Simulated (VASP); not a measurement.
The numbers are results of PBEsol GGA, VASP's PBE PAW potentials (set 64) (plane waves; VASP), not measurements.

VASP input:

**INCAR**
```
SYSTEM = Cs
PREC = Accurate
ENCUT = 500
EDIFF = 1E-6
NELM = 100
ALGO = Normal
LREAL = .FALSE.
LASPH = .TRUE.
ISMEAR = 1
SIGMA = 0.1
GGA = PS
LMAXMIX = 4
LWAVE = .FALSE.
LCHARG = .FALSE.
IBRION = 2
ISIF = 3
NSW = 40
EDIFFG = -0.02
PSTRESS = 450
```

**KPOINTS**
```
Automatic mesh
0
Gamma
14 14 14
0 0 0
```

POSCAR:
```
Cs
1
   -1.7900615771     1.7900615771     1.7900615771
    1.7900615771    -1.7900615771     1.7900615771
    1.7900615771     1.7900615771    -1.7900615771
Cs
1
Direct
  0.0000000000   0.0000000000   0.0000000000
```

POTCAR, in this order: Cs_sv (PBE.64 set). Program: vasp_std.

The run wrote:

File OUTCAR:
```
 ion  position               nearest neighbor table
   1  0.000  0.000  0.000-
  LATTYP: Found a body centered cubic cell.
 ALAT       =     3.5801231542
 Subroutine PRICEL returns:
 Original cell was already a primitive cell.
 Subroutine GETGRP returns: Found 48 space group operations
The static configuration has the point symmetry O_h .
The dynamic configuration has the point symmetry O_h .
 Subroutine INISYM returns: Found 48 space group operations
 Subroutine IBZKPT returns following result:
 Found    104 irreducible k-points:

 Following reciprocal coordinates:
            Coordinates               Weight
  0.000000  0.000000  0.000000      1.000000
  0.071429  0.000000  0.000000     12.000000
  0.142857  0.000000  0.000000     12.000000
  0.214286  0.000000  0.000000     12.000000
  0.285714  0.000000  0.000000     12.000000
  0.357143  0.000000  0.000000     12.000000
  0.428571  0.000000  0.000000     12.000000
  0.500000  0.000000  0.000000      6.000000
  0.071429  0.071429  0.000000     24.000000
  0.142857  0.071429  0.000000     48.000000
...
```

### OSZICAR
```
       N       E                     dE             d eps       ncg     rms          rms(c)
DAV:   1     0.425680161582E+02    0.42568E+02   -0.47113E+03  1664   0.963E+02
DAV:   2     0.222675755039E+01   -0.40341E+02   -0.39616E+02  2384   0.140E+02
DAV:   3     0.142687783892E+01   -0.79988E+00   -0.79741E+00  1888   0.245E+01
DAV:   4     0.142540224250E+01   -0.14756E-02   -0.14756E-02  2672   0.104E+00
DAV:   5     0.142540176579E+01   -0.47670E-06   -0.47637E-06  1904   0.129E-02    0.154E+00
DAV:   6     0.153015384737E+01    0.10475E+00   -0.99336E-02  1760   0.205E+00    0.759E-01
DAV:   7     0.156964597612E+01    0.39492E-01   -0.95844E-02  1896   0.204E+00    0.166E-01
DAV:   8     0.157042943994E+01    0.78346E-03   -0.65063E-04  2168   0.253E-01    0.317E-02
DAV:   9     0.157042559280E+01   -0.38471E-05   -0.80143E-06  2256   0.256E-02    0.121E-02
DAV:  10     0.157043021173E+01    0.46189E-05   -0.58585E-07  1920   0.105E-02    0.517E-04
DAV:  11     0.157043026602E+01    0.54294E-07   -0.16013E-08  1112   0.117E-03
   1 F= 0.80145831E+01 E0= 0.80147411E+01  d E =0.801458E+01
```

### OUTCAR
```
------------------------ aborting loop because EDIFF is reached ----------------------------------------
  FORCE on cell =-STRESS in cart. coord.  units (eV):
  Direction    XX          YY          ZZ          XY          YZ          ZX
  --------------------------------------------------------------------------------------
  Total        6.4464418      6.4464418      6.4464418     -0.0000000     -0.0000000     -0.0000000
  in kB      450.1598355    450.1598355    450.1598355     -0.0000000     -0.0000000     -0.0000000
  external PRESSURE =       0.1598355 kB  Pullay stress =     450.0000000 kB
  volume of cell :       22.94
      direct lattice vectors                 reciprocal lattice vectors
    -1.790061577  1.790061577  1.790061577     0.000000000  0.279320000  0.279320000
     1.790061577 -1.790061577  1.790061577     0.279320000  0.000000000  0.279320000
     1.790061577  1.790061577 -1.790061577     0.279320000  0.279320000  0.000000000
 POSITION                                       TOTAL-FORCE (eV/Angst)
 -----------------------------------------------------------------------------------
      0.00000      0.00000      0.00000        -0.000000      0.000000     -0.000000
 -----------------------------------------------------------------------------------
    total drift:                                0.000000     -0.000000     -0.000000
  FREE ENERGIE OF THE ION-ELECTRON SYSTEM (eV)
  ---------------------------------------------------
  free  energy   TOTEN  =         1.5704302660 eV

  energy  without entropy=        1.5709040475  energy(sigma->0) =        1.57058819
  enthalpy is  TOTEN    =         8.0145831441 eV   P V=        6.4441528780

 reached required accuracy - stopping structural energy minimisation
```
(Selected blocks of OUTCAR.)

**OUTCAR**
```
 val. band max:        8.9697071859   @ k =  -0.4286  -0.4286   0.2143

 cond. band min:       9.0052695135   @ k =  -0.2857   0.3571   0.1429


 Fermi energy:         8.9811257038

 k-point     1 :       0.0000    0.0000    0.0000
  band No.  band energies     occupation
      1     -17.4994      2.00000
      2       1.1781      2.00000
      3       1.1781      2.00000
      4       1.1781      2.00000
      5      10.5811     -0.00000
      6      12.5885      0.00000
      7      12.5885      0.00000
      8      12.5885      0.00000

 k-point     2 :       0.0714    0.0000    0.0000
  band No.  band energies     occupation
      1     -17.4164      2.00000
      2       0.6550      2.00000
      3       1.0173      2.00000
      4       1.1558      2.00000
      5      10.9631     -0.00000
      6      12.2368      0.00000
      7      12.5051      0.00000
      8      12.9791      0.00000

 k-point     3 :       0.1429    0.0000    0.0000
  band No.  band energies     occupation
      1     -17.1737      2.00000
      2      -0.6165      2.00000
      3       0.6045      2.00000
      4       1.0922      2.00000
      5      10.8589     -0.00000
      6      11.4791      0.00000
      7      13.0262      0.00000
      8      14.0784      0.00000

 k-point     4 :       0.2143    0.0000    0.0000
  band No.  band energies     occupation
      1     -16.7914      2.00000
      2      -2.1742      2.00000
      3       0.0837      2.00000
      4       0.9982      2.00000
      5       9.8537     -0.00000
      6      10.6782     -0.00000
      7      14.1307      0.00000
      8      15.1401      0.00000

 k-point     5 :       0.2857    0.0000    0.0000
  band No.  band energies     occupation
      1     -16.3103      2.00000
      2      -3.7171      2.00000
      3      -0.4190      2.00000
      4       0.8915      2.00000
      5       8.8871      2.03541
      6       9.9914     -0.00000
      7      15.0230      0.00000
...
```

Unless said otherwise, spin-orbit coupling is left out, though it shifts the bands of the heavy elements here.

The crystal is Cs held in the bcc structure, which is hypothetical at this pressure: real caesium leaves bcc for other phases at far lower pressure. It was relaxed first under an external pressure of 45 GPa.
